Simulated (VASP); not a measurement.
# YS (relaxed from the wurtzite structure, space group P6_3mc): computed properties

Method: PBEsol GGA, VASP's PBE PAW potentials (set 64) (plane waves; VASP).

For YS, the space group comes out as P6_3mc (186) and the cell comes out as a = b = 4.283 Å, c = 6.992 Å, α = β = 90.00°, γ = 120.00°. The volume per atom is 27.76 Å³/atom, the band gap (over mesh and band path) is none (metal, semimetal or under 0.01 eV) and the density is 3.62 g/cm³.

```xyz
4
Lattice="4.2826 0.0000 0.0000 -2.1413 3.7089 0.0000 0.0000 0.0000 6.9917" Properties=species:S:1:pos:R:3 pbc="T T T"
Y      0.0000     2.4726     6.9912
Y      2.1413     1.2363     3.4953
S      0.0000     2.4726     2.6224
S      2.1413     1.2363     6.1182
```

The structure was generated: YS was put into the wurtzite type (P6_3mc), which need not be its known phase. It was relaxed first, which changed the volume by -30 %. Symmetry was kept, so distortions that lower it aren't found.
